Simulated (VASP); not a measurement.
# Mo2SeS3 in VASP: a series of runs, part 2 of 2

VASP 6.6.1. The steps go on from the part before.

## Step 3: Single point, PBEsol

This run uses another cell than the first one, of 18.78 Å³/atom.

The input, INCAR:

```
SYSTEM = Mo2SeS3
ALGO     = Normal         ! electronic algorithm
EDIFF    = 1E-6           ! SCF threshold, eV
ENCUT    = 500            ! plane-wave cutoff, eV
GGA      = PS             ! functional
GGA_COMPAT= .False.      
ISIF     = 2              ! what is computed and relaxed
ISMEAR   = -1             ! smearing method
LASPH    = .True.         ! aspherical terms in the spheres
LCHARG   = .True.         ! write CHGCAR
LELF     = .True.         ! ELF
LREAL    = .False.        ! projectors in reciprocal space
LVHAR    = .True.       
LWAVE    = .False.        ! write WAVECAR
NBANDS   = 35             ! bands
NELM     = 120            ! most SCF steps
PREC     = Accurate       ! precision mode
SIGMA    = 0.05           ! smearing width, eV
```

The input, KPOINTS:

```
k-points
0
Gamma
  6 6 4
  0 0 0
```

The input, POSCAR:

```
Mo2SeS3
1.0
    4.8143879987     -1.8542446787      1.5057624691
    4.9559423573      1.9158071651      0.9293391338
   -3.4031300065     -0.9694141629      5.4253606114
Mo Se S
2 1 3
Direct
    0.3771881602      0.3960021606      0.5128997727
    0.6798904762      0.6517898255      0.4647622478
   -0.0124354898      0.2086960742      0.7181581725
    0.9525868618      0.7357324259      0.2778800046
    0.7157681123      0.9866467343      0.7853796367
    0.2762628770      0.0177703059      0.2328939661
```

Potentials or basis: VASP PAW PBE potentials, release 64 (Mo_sv, Se, S).

The run is started by

```sh
$ cat potpaw_PBE.64/Mo_sv/POTCAR potpaw_PBE.64/Se/POTCAR potpaw_PBE.64/S/POTCAR > POTCAR
$ mpirun -np 1 vasp_std > vasp.out
```

OUTCAR:

```text
SYSTEM = Mo2SeS3
   EDIFF = 1E-6
   ENCUT = 500
   GGA = PS
   ISIF = 2
   ISMEAR = -1
   LASPH = .True.
   LREAL = .False.
   NELM = 120
   PREC = Accurate

 ion  position               nearest neighbor table
   1  0.377  0.396  0.513-   4 2.35   4 2.36   6 2.48   5 2.62   5 2.67   3 2.83   3 2.84   2 2.86
                             2 2.88   2 2.92
   2  0.680  0.652  0.465-   5 2.25   6 2.36   6 2.36   4 2.43   3 2.69   3 2.70   1 2.86   1 2.88
                             1 2.92
   3  0.988  0.209  0.718-   5 2.65   2 2.69   2 2.70   1 2.83   1 2.84
   4  0.953  0.736  0.278-   1 2.35   1 2.36   2 2.43   6 2.70   6 2.71
   5  0.716  0.987  0.785-   2 2.25   1 2.62   3 2.65   1 2.67
   6  0.276  0.018  0.233-   2 2.36   2 2.36   1 2.48   4 2.70   4 2.71

  LATTYP: Found a triclinic cell.
 ALAT       =     6.4802499824
 B/A-ratio  =     1.0199872982
 C/A-ratio  =     0.5889417151
 COS(alpha) =     0.0049456982
 COS(beta)  =     0.2952399969
 COS(gamma) =     0.6630271798

  Lattice vectors:

 A1 = (  -3.2615756479,   2.8006376809,   4.8489372761)
 A2 = (   1.5528123508,   0.9463930022,   6.3546997452)
 A3 = (   0.1415543586,   3.7700518438,  -0.5764233353)

Analysis of symmetry for initial positions (statically):
=====================================================================
 Subroutine PRICEL returns:
 Original cell was already a primitive cell.

 Routine SETGRP: Setting up the symmetry group for a
 triclinic supercell.

 Subroutine GETGRP returns: Found  1 space group operations
 (whereof  1 operations were pure point group operations)
 out of a pool of  2 trial point group operations.

The static configuration has the point symmetry C_1 .

Analysis of symmetry for dynamics (positions and initial velocities):
=====================================================================
 Subroutine PRICEL returns:
 Original cell was already a primitive cell.

 Routine SETGRP: Setting up the symmetry group for a
 triclinic supercell.

 Subroutine GETGRP returns: Found  1 space group operations
 (whereof  1 operations were pure point group operations)
 out of a pool of  2 trial point group operations.

The dynamic configuration has the point symmetry C_1 .

 Subroutine INISYM returns: Found  1 space group operations
 (whereof  1 operations are pure point group operations),
 and found     1 'primitive' translations

----------------------------------------------------------------------------------------

                                     Primitive cell

  volume of cell :     112.6817

  direct lattice vectors                    reciprocal lattice vectors
     4.814387999 -1.854244679  1.505762469     0.100236898 -0.266684380  0.015223243
     4.955942357  1.915807165  0.929339134     0.076323327  0.277277587  0.097419335
    -3.403130007 -0.969414163  5.425360611    -0.040893727  0.026519604  0.163406983

  length of vectors
     5.374372126  5.394010842  6.477313905     0.285306399  0.303642286  0.170521050

  position of ions in fractional coordinates (direct lattice)
     0.377188160  0.396002161  0.512899773
     0.679890476  0.651789826  0.464762248
     0.987564510  0.208696074  0.718158172
     0.952586862  0.735732426  0.277880005
[... 36 lines left out ...]
 Found     76 irreducible k-points:

 Following reciprocal coordinates:
            Coordinates               Weight
  0.000000  0.000000  0.000000      1.000000
  0.166667 -0.000000  0.000000      2.000000
  0.333333  0.000000 -0.000000      2.000000
  0.500000 -0.000000  0.000000      1.000000
 -0.000000  0.166667 -0.000000      2.000000
  0.166667  0.166667 -0.000000      2.000000
[... 16 lines left out ...]
  0.333333  0.000000  0.250000      2.000000
  0.500000 -0.000000  0.250000      2.000000
 [... further k-points ...]
   k-points           NKPTS =     76   k-points in BZ     NKDIM =     76   number of bands    NBANDS=     35
   number of dos      NEDOS =    301   number of ions     NIONS =      6
   total plane-waves  NPLWV =  76800
   dimension x,y,z NGX =    40 NGY =   40 NGZ =   48
   dimension x,y,z NGXF=    80 NGYF=   80 NGZF=   96
   ions per type =               2   1   3
   NGX,Y,Z   is equivalent  to a cutoff of  12.37, 12.33, 12.32 a.u.
   NGXF,Y,Z  is equivalent  to a cutoff of  24.75, 24.66, 24.64 a.u.
 SYSTEM =  Mo2SeS3
   PREC   = accura    normal or accurate (medium, high low for compatibility)
   ISTART =      0    job   : 0-new  1-cont  2-samecut
   ICHARG =      2    charge: 1-file 2-atom 10-const
   ISPIN  =      1    spin polarized calculation?
   LNONCOLLINEAR =      F non collinear calculations
   LSORBIT =      F    spin-orbit coupling
   LASPH  =      T    aspherical Exc in radial PAW
   ENCUT  =  500.0 eV  36.75 Ry    6.06 a.u.   9.80  9.83 11.81*2*pi/ulx,y,z
   NELM   =    120;   NELMIN=  2; NELMDL= -5     # of ELM steps
   EDIFF  = 0.1E-05   stopping-criterion for ELM
   LREAL  =      F    real-space projection
   EDIFFG = 0.1E-04   stopping-criterion for IOM
   NSW    =      0    number of steps for IOM
   IBRION =     -1    ionic relax: 0-MD 1-quasi-New 2-CG
   NFREE  =      0    steps in history (QN), initial steepest desc. (CG)
   ISIF   =      2    stress and relaxation
   ISYM   =      2    0-nonsym 1-usesym 2-fastsym
   POTIM  = 0.5000    time-step for ionic-motion
   TEBEG  =    0.0;   TEEND  =   0.0 temperature during run
   PSTRESS=    0.0 pullay stress
   NELECT =      52.0000    total number of electrons
   NUPDOWN=      -1.0000    fix difference up-down
   EMIN   =  10.00;   EMAX   =-10.00  energy-range for DOS
   EFERMI =   0.00;   METHOD = LEGACY
   ISMEAR =    -1;   SIGMA  =   0.05  broadening in eV -4-tet -1-fermi 0-gaus
   EFERMI_NEDOS =   21; number of points for ismear=-14 and -15
   IALGO  =     38    algorithm
   IMIX   =      4    mixing-type and parameters
     AMIX     =   0.40;   BMIX     =  1.00
     AMIX_MAG =   1.60;   BMIX_MAG =  1.00
  volume/ion in A,a.u.               =      18.78       126.74
  Fermi-wavevector in a.u.,A,eV,Ry     =   1.265100  2.390692 21.775828  1.600478
  Thomas-Fermi vector in A             =   2.398371
   LORBIT       =      0    0 simple, 1 ext, 2 COOP (PROOUT), +10 PAW based schemes
   GGA     = PS    functional components
   LHFCALC =     F    Hartree Fock is set to
   AEXX    =    0.0000 exact exchange contribution
   IVDW    =     0    specifies the selected vdW correction
   LEPSILON=     F    determine dielectric tensor
   LRPA    =     F    only Hartree local field effects (RPA)
 non-spin polarized calculation
  energy-cutoff  :      500.00
  volume of cell :      112.68
 maximum number of plane-waves:      2877
   NGX = 19   NGY = 19   NGZ = 23

 number of electron      52.0000000 magnetization

 Free energy of the ion-electron system (eV)
  ---------------------------------------------------
  ext. energy  EPLUGINS =         0.00000000
  ---------------------------------------------------
  free energy    TOTEN  =       -42.46626861 eV

  energy without entropy =      -42.45301970  energy(sigma->0) =      -42.45964415

 E-fermi :   7.1277     XC(G=0): -10.8494

 val. band max:        7.1241031760   @ k =   0.5000   0.3333   0.0000
 cond. band min:       7.1451663865   @ k =   0.3333   0.3333   0.2500
 fundamental gap:      0.0210632105
 Fermi energy:         7.1277099701

 k-point     1 :       0.0000    0.0000    0.0000
  band No.  band energies     occupation
      1     -54.1204      2.00000
      2     -54.0039      2.00000
      3     -28.5041      2.00000
      4     -28.3920      2.00000
      5     -28.3640      2.00000
      6     -28.1804      2.00000
[... 901 lines left out ...]
     34      10.6473      0.00000
     35      12.8311      0.00000

 [... further k-points ...]

------------------------ aborting loop because EDIFF is reached ----------------------------------------

  FORCE on cell =-STRESS in cart. coord.  units (eV):
  Direction    XX          YY          ZZ          XY          YZ          ZX
  --------------------------------------------------------------------------------------
  -------------------------------------------------------------------------------------
  Total        0.0740991      0.0913843      0.0333340     -0.0073921     -0.0108323      0.0396392
  in kB        1.0535874      1.2993588      0.4739635     -0.1051052     -0.1540197      0.5636143
  external PRESSURE =       0.9423032 kB  Pullay stress =       0.0000000 kB

 VOLUME and BASIS-vectors are now :
 -----------------------------------------------------------------------------
  energy-cutoff  :      500.00
  volume of cell :      112.68
      direct lattice vectors                 reciprocal lattice vectors
     4.814387999 -1.854244679  1.505762469     0.100236898 -0.266684380  0.015223243
     4.955942357  1.915807165  0.929339134     0.076323327  0.277277587  0.097419335
    -3.403130007 -0.969414163  5.425360611    -0.040893727  0.026519604  0.163406983

 POSITION                                       TOTAL-FORCE (eV/Angst)
 -----------------------------------------------------------------------------------
      2.03303     -0.43795      3.71864        -0.002603      0.001935      0.006983
      4.92184     -0.46253      4.15099         0.010533     -0.005711     -0.014734
      3.34482     -2.12756      5.57725        -0.002529      0.005447      0.014688
      7.28671     -0.62619      3.62571        -0.001983     -0.005834      0.002374
      5.66300     -0.19834      6.25567         0.000319      0.002900     -0.000435
      0.62554     -0.70399      1.69603        -0.003736      0.001263     -0.008875
 -----------------------------------------------------------------------------------
    total drift:                                0.000222     -0.000363     -0.000518

  FREE ENERGIE OF THE ION-ELECTRON SYSTEM (eV)
  ---------------------------------------------------
  free  energy   TOTEN  =       -42.4662686054 eV

  energy  without entropy=      -42.4530196983  energy(sigma->0) =      -42.45964415
```

It took 9.3 min on 1 thread of Oxide Virtual Turin-like, shared host; peak memory 0.39 GiB.

Results:

| Property | Result |
| --- | --- |
| Free energy | -42.4663 eV |
| Pressure | 0.1 GPa |
| Largest force | 0.019 eV/Å |
| Band gap on the k mesh | zero (bands 26 and 27 overlap by 0.29 eV) |

Forces on the atoms (eV/Å):
```
Mo  -0.003  0.002  0.007
Mo   0.011 -0.006 -0.015
Se  -0.003  0.005  0.015
S   -0.002 -0.006  0.002
S    0.000  0.003  0.000
S   -0.004  0.001 -0.009
```

Stress tensor (GPa, compression positive):
```
 0.11 -0.01  0.06
-0.01  0.13 -0.02
 0.06 -0.02  0.05
```

Levels at points of the mesh, in eV from the Fermi level:
```csv
k point,band 24,band 25,band 26,band 27,band 28,band 29
"(0.00, 0.00, 0.00)",-0.95,-0.68,-0.58,0.09,1.16,1.72
"(0.50, 0.00, 0.00)",-1.54,-1.45,-0.87,0.09,1.20,1.69
"(0.00, 0.50, 0.00)",-1.69,-1.49,-0.82,0.38,1.04,1.57
"(0.50, 0.50, 0.00)",-1.18,-0.42,0.21,0.42,0.67,1.22
"(0.00, 0.00, 0.50)",-1.12,-0.98,-0.70,0.14,1.21,1.56
"(0.50, 0.00, 0.50)",-1.63,-1.49,-0.79,0.46,1.03,1.61
"(0.00, 0.50, 0.50)",-1.58,-1.45,-0.88,0.03,1.20,1.67
"(0.50, 0.50, 0.50)",-0.74,-0.36,-0.25,0.17,0.33,1.37
```

Caveat: the PAW data sets were made with another functional, which shifts forces and pressure a little.

## Step 4: Single point, r2SCAN+rVV10

This run uses another cell than the first one, of 20.09 Å³/atom.

The input, POSCAR:

```
Mo2SeS3
1.0
    5.0184626972     -1.9122760007      0.9862113835
    5.0184626972      1.9122760007      0.9862113835
   -3.7843894494      0.0000000000      5.5372409059
Mo Se S
2 1 3
Direct
    0.3883681955      0.3883681955      0.5097868128
    0.6667135868      0.6667135868      0.4690799905
    0.1109722813      0.1109722813      0.7144956432
    0.8323115917      0.8323115917      0.2830409363
    0.8669248794      0.8669248794      0.7717902677
    0.1347094752      0.1347094752      0.2518063496
```

The input, INCAR.step1:

```
SYSTEM = Mo2SeS3
  ALGO = Normal
  EDIFF = 1E-5
  ENCUT = 550
  GGA = PE
  GGA_COMPAT = .False.
  ISMEAR = -1
  LASPH = .True.
  LCHARG = .False.
  LREAL = .False.
  LWAVE = .True.
  NBANDS = 35
  NELM = 120
  PREC = Accurate
  SIGMA = 0.03
```

The input, INCAR.step2:

```
SYSTEM = Mo2SeS3
  ALGO = Normal
  BPARAM = 11.95
  CPARAM = 0.0093
  EDIFF = 1E-6
  ENCUT = 550
  GGA_COMPAT = .False.
  ISIF = 2
  ISMEAR = -1
  ISTART = 1
  IVDW_NL = 2
  LASPH = .True.
  LCHARG = .False.
  LMIXTAU = .True.
  LREAL = .False.
  LUSE_VDW = .True.
  LWAVE = .False.
  METAGGA = R2SCAN
  NBANDS = 35
  NELM = 120
  PREC = Accurate
  SIGMA = 0.03
```

KPOINTS is that of step 3.

Potentials or basis: VASP PAW PBE potentials, release 64 (Mo_sv, Se, S).

The run is started by

```sh
$ cat potpaw_PBE.64/Mo_sv/POTCAR potpaw_PBE.64/Se/POTCAR potpaw_PBE.64/S/POTCAR > POTCAR
$ cp INCAR.step1 INCAR
$ mpirun -np 1 vasp_std > vasp.out
$ cp INCAR.step2 INCAR
$ mpirun -np 1 vasp_std > vasp.out
```

OUTCAR:

```text
SYSTEM = Mo2SeS3
   BPARAM = 11.95
   EDIFF = 1E-6
   ENCUT = 550
   ISIF = 2
   ISMEAR = -1
   ISTART = 1
   IVDW_NL = 2
   LASPH = .True.
   LREAL = .False.
   METAGGA = R2SCAN
   NELM = 120
   PREC = Accurate

 ion  position               nearest neighbor table
   1  0.388  0.388  0.510-   4 2.37   4 2.37   6 2.49   5 2.66   5 2.66   3 2.87   3 2.87   2 2.90
                             2 2.90   2 2.97
   2  0.667  0.667  0.469-   5 2.24   6 2.35   6 2.35   4 2.47   3 2.73   3 2.73   1 2.90   1 2.90
                             1 2.97
   3  0.111  0.111  0.714-   5 2.67   2 2.73   2 2.73   1 2.87   1 2.87
   4  0.832  0.832  0.283-   1 2.37   1 2.37   2 2.47   6 2.73   6 2.73
   5  0.867  0.867  0.772-   2 2.24   1 2.66   1 2.66   3 2.67
   6  0.135  0.135  0.252-   2 2.35   2 2.35   1 2.49   4 2.73   4 2.73

  LATTYP: Found a base centered monoclinic cell.
 ALAT       =    10.2288964676
 B/A-ratio  =     0.3738968337
 C/A-ratio  =     0.6556826455
 COS(beta)  =    -0.3944630247

  Lattice vectors:

 A1 = (   5.0184626972,  -1.9122760007,   0.9862113835)
[... 190 lines left out ...]
 cond. band min:       6.3863197807   @ k =   0.3333   0.3333   0.2500
 fundamental gap:      0.0094476761
 Fermi energy:         6.3817284354

 k-point     1 :       0.0000    0.0000    0.0000
  band No.  band energies     occupation
      1     -57.0714      2.00000
      2     -56.9240      2.00000
      3     -30.6745      2.00000
      4     -30.5619      2.00000
      5     -30.5555      2.00000
      6     -30.3464      2.00000
[... 901 lines left out ...]
     34       9.8857      0.00000
     35      12.7729      0.00000

 [... further k-points ...]

------------------------ aborting loop because EDIFF is reached ----------------------------------------

  FORCE on cell =-STRESS in cart. coord.  units (eV):
  Direction    XX          YY          ZZ          XY          YZ          ZX
  --------------------------------------------------------------------------------------
  -------------------------------------------------------------------------------------
  Total        0.2059785      0.2109617      0.1124866      0.0000000      0.0000000      0.0407898
  in kB        2.7375173      2.8037447      1.4949805      0.0000000      0.0000000      0.5421088
  external PRESSURE =       2.3454142 kB  Pullay stress =       0.0000000 kB

 VOLUME and BASIS-vectors are now :
 -----------------------------------------------------------------------------
  energy-cutoff  :      550.00
  volume of cell :      120.55
      direct lattice vectors                 reciprocal lattice vectors
     5.018462697 -1.912276001  0.986211384     0.087835146 -0.261468533  0.060030330
     5.018462697  1.912276001  0.986211384     0.087835146  0.261468533  0.060030330
    -3.784389449  0.000000000  5.537240906    -0.031287792  0.000000000  0.159211930

 POSITION                                       TOTAL-FORCE (eV/Angst)
 -----------------------------------------------------------------------------------
      1.96879      0.00000      3.58884         0.016297      0.000000     -0.001341
      4.91657      0.00000      3.91245        -0.014134      0.000000     -0.027303
     -1.59011      0.00000      4.17522        -0.003561      0.000000      0.039051
      7.28271      0.00000      3.20894        -0.007595      0.000000     -0.007999
      5.78051      0.00000      5.98353        -0.000590      0.000000      0.012102
      0.39914      0.00000      1.66002         0.009583      0.000000     -0.014511
 -----------------------------------------------------------------------------------
    total drift:                               -0.000619     -0.000000     -0.000177

  FREE ENERGIE OF THE ION-ELECTRON SYSTEM (eV)
  ---------------------------------------------------
  free  energy   TOTEN  =       -91.1927025176 eV

  energy  without entropy=      -91.1873956988  energy(sigma->0) =      -91.19004911
```

Run time: 25 min. Hardware: 1 thread of Oxide Virtual Turin-like, shared host; peak memory 0.76 GiB.

What came out:

```
Free energy            : -91.1927 eV
Pressure               : 0.2 GPa
Largest force          : 0.039 eV/Å
Band gap on the k mesh : zero (bands 26 and 27 overlap by 0.43 eV)
```

Forces on the atoms (eV/Å):
```
Mo   0.016  0.000 -0.001
Mo  -0.014  0.000 -0.027
Se  -0.004  0.000  0.039
S   -0.008  0.000 -0.008
S   -0.001  0.000  0.012
S    0.010  0.000 -0.015
```

Stress tensor (GPa, compression positive):
```
0.27 0.00 0.05
0.00 0.28 0.00
0.05 0.00 0.15
```

Caveat: the PAW data sets were made with another functional, which shifts forces and pressure a little.

## Step 5: Overview

```csv
level,cell,cutoff (eV),smearing,gap on the mesh (eV),pressure (GPa),largest force (eV/Å)
PBEsol,"a = 5.388, b = 5.388, c = 6.728 Å, angles 110.9, 110.9, 41.5°, 6 atoms, atomic positions A",500,fermi-dirac 0.03 eV,none,0.1,0.03
PBEsol,"a = 5.374, b = 5.394, c = 6.477 Å, angles 113.1, 100.6, 41.5°, 6 atoms, atomic positions B",500,fermi-dirac 0.05 eV,none,0.1,0.02
r2SCAN+rVV10,"a = 5.460, b = 5.460, c = 6.707 Å, angles 111.7, 111.7, 41.0°, 6 atoms, atomic positions C",550,fermi-dirac 0.03 eV,none,0.2,0.04
```

Alike in all rows: task single point; potentials or basis VASP PAW PBE potentials, release 64 (Mo_sv, Se, S); no spin polarisation; k mesh 6 × 6 × 4.

Caveats: the PAW data sets were made with another functional, which shifts forces and pressure a little; this functional lacks dispersion, which binds layers or chains, so the pressure and a relaxed spacing across them are unreliable (at least some runs).

Absolute energies hang on the potentials; compare differences alone.

The gap in the log of VASP goes by the Fermi energy; the results here count the filled bands.